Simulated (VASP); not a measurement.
Output of a VASP run:

**OSZICAR**
```
...
   3 F= -.14345203E+02 E0= -.14345203E+02  d E =-.394251E-01
       N       E                     dE             d eps       ncg     rms          rms(c)
DAV:   1    -0.143534137169E+02   -0.82097E-02   -0.42269E-01  5200   0.747E+00    0.641E-01
DAV:   2    -0.143472203194E+02    0.61934E-02   -0.42947E-02  5768   0.171E+00    0.197E-01
DAV:   3    -0.143469181927E+02    0.30213E-03   -0.11916E-03  6768   0.345E-01    0.120E-01
DAV:   4    -0.143467996802E+02    0.11851E-03   -0.25286E-04  9520   0.135E-01    0.153E-02
DAV:   5    -0.143467971459E+02    0.25343E-05   -0.21736E-05  6014   0.493E-02    0.401E-03
DAV:   6    -0.143467969586E+02    0.18726E-06   -0.10474E-06  3960   0.131E-02
   4 F= -.14346797E+02 E0= -.14346797E+02  d E =-.159389E-02
       N       E                     dE             d eps       ncg     rms          rms(c)
DAV:   1    -0.143481662615E+02   -0.13691E-02   -0.79192E-02  5208   0.323E+00    0.277E-01
DAV:   2    -0.143470059739E+02    0.11603E-02   -0.80291E-03  5782   0.741E-01    0.851E-02
DAV:   3    -0.143469507273E+02    0.55247E-04   -0.21814E-04  6804   0.149E-01    0.518E-02
DAV:   4    -0.143469286759E+02    0.22051E-04   -0.47594E-05  9514   0.584E-02    0.665E-03
DAV:   5    -0.143469281182E+02    0.55768E-06   -0.39594E-06  5576   0.213E-02
   5 F= -.14346928E+02 E0= -.14346928E+02  d E =-.172505E-02
       N       E                     dE             d eps       ncg     rms          rms(c)
DAV:   1    -0.143469412832E+02   -0.12607E-04   -0.72520E-04  5248   0.308E-01    0.264E-02
DAV:   2    -0.143469309901E+02    0.10293E-04   -0.72881E-05  5776   0.702E-02    0.783E-03
DAV:   3    -0.143469304818E+02    0.50823E-06   -0.19215E-06  4802   0.141E-02
   6 F= -.14346930E+02 E0= -.14346930E+02  d E =-.172742E-02
       N       E                     dE             d eps       ncg     rms          rms(c)
DAV:   1    -0.143469417277E+02   -0.10738E-04   -0.77917E-04  5236   0.320E-01    0.279E-02
DAV:   2    -0.143469300728E+02    0.11655E-04   -0.81834E-05  5790   0.739E-02    0.819E-03
DAV:   3    -0.143469295231E+02    0.54966E-06   -0.21209E-06  5258   0.147E-02
   7 F= -.14346930E+02 E0= -.14346930E+02  d E =-.172646E-02
       N       E                     dE             d eps       ncg     rms          rms(c)
DAV:   1    -0.143470621010E+02   -0.13203E-03   -0.43741E-02  5208   0.235E+00    0.612E-02
DAV:   2    -0.143470436723E+02    0.18429E-04   -0.61338E-04  7718   0.260E-01    0.256E-02
DAV:   3    -0.143470367921E+02    0.68802E-05   -0.12007E-05  7042   0.361E-02    0.149E-02
DAV:   4    -0.143470341757E+02    0.26165E-05   -0.73086E-06  7570   0.278E-02    0.199E-03
DAV:   5    -0.143470342249E+02   -0.49225E-07   -0.72997E-07  3270   0.976E-03
   8 F= -.14347034E+02 E0= -.14347034E+02  d E =-.104702E-03
       N       E                     dE             d eps       ncg     rms          rms(c)
DAV:   1    -0.143470777603E+02   -0.43585E-04   -0.27129E-02  5206   0.185E+00    0.480E-02
DAV:   2    -0.143470668525E+02    0.10908E-04   -0.38144E-04  7714   0.205E-01    0.202E-02
DAV:   3    -0.143470625827E+02    0.42698E-05   -0.75490E-06  7038   0.286E-02    0.118E-02
DAV:   4    -0.143470609474E+02    0.16353E-05   -0.44718E-06  6818   0.220E-02    0.156E-03
DAV:   5    -0.143470609830E+02   -0.35574E-07   -0.52419E-07  3132   0.813E-03
   9 F= -.14347061E+02 E0= -.14347061E+02  d E =-.131460E-03
```

File OUTCAR:
```
------------------------ aborting loop because EDIFF is reached ----------------------------------------
  FORCE on cell =-STRESS in cart. coord.  units (eV):
  Direction    XX          YY          ZZ          XY          YZ          ZX
  --------------------------------------------------------------------------------------
  Total       -0.0026220     -0.0071769     -0.0080259     -0.0012380      0.0041895      0.0024234
  in kB       -0.1696816     -0.4644527     -0.5193958     -0.0801137      0.2711219      0.1568302
  external PRESSURE =      -0.3845100 kB  Pullay stress =       0.0000000 kB
  volume of cell :       24.76
      direct lattice vectors                 reciprocal lattice vectors
    -0.000143390  2.312863690  2.312918413    -0.216155862  0.216195779  0.216150140
     2.312713210 -0.000361966  2.313136473     0.216210152 -0.216100749  0.216109041
     2.313145323  2.313517202 -0.000799139     0.216128630  0.216073782 -0.216055271
 POSITION                                       TOTAL-FORCE (eV/Angst)
 -----------------------------------------------------------------------------------
      1.19625      1.17308      1.15642         0.001748      0.000911     -0.001228
      3.50940      3.48624      3.46883        -0.000565     -0.000258      0.001171
      0.04008      2.32965      2.31289        -0.001183     -0.000653      0.000056
 -----------------------------------------------------------------------------------
    total drift:                                0.000109     -0.001022     -0.000182
  FREE ENERGIE OF THE ION-ELECTRON SYSTEM (eV)
  ---------------------------------------------------
  free  energy   TOTEN  =       -14.3470609830 eV

  energy  without entropy=      -14.3470609830  energy(sigma->0) =      -14.34706098

 reached required accuracy - stopping structural energy minimisation
```
(Selected blocks of OUTCAR.)

File POSCAR:
```
Li2O
1
    0.0000000000     2.3100000000     2.3100000000
    2.3100000000     0.0000000000     2.3100000000
    2.3100000000     2.3100000000     0.0000000000
Li O
2 1
Direct
  0.2348484848   0.2651515152   0.2867965368
  0.7500000000   0.7500000000   0.7500000000
  0.0000000000   0.0000000000   0.0000000000
```

Question: Write an INCAR and KPOINTS that could have produced this output.

Answer: This is not unique; one that fits is the input of the run itself, PBE GGA, plane waves, VASP's PBE PAW potentials (set 64).

**KPOINTS**
```
kpoints
0
gamma
8 8 8
```

### INCAR
```
# general
SYSTEM=Li2O
PREC  =Accurate
ENCUT =520   # plane-wave cut-off (eV)
LREAL =.FALSE.   # projection in real space or not
LASPH =.TRUE.   # aspherical one-centre terms

# electronic loop
EDIFF =1E-6   # SCF stop (eV)
NELM  =100   # most electronic steps
ALGO  =Normal

# smearing
ISMEAR=0   # Gaussian
SIGMA =0.05   # width (eV)

# functional
GGA   =PE

# ions
IBRION=2
NSW   =40
ISIF  =3
EDIFFG=-0.01   # ionic stop

# output
LWAVE =.FALSE.
LCHARG=.FALSE.
```

POTCAR, in this order: Li_sv O (PBE.64 set). Program: vasp_std.

The compound is Li2O in the antifluorite structure. In the starting cell atoms are displaced from their ideal sites. This run relaxes it.
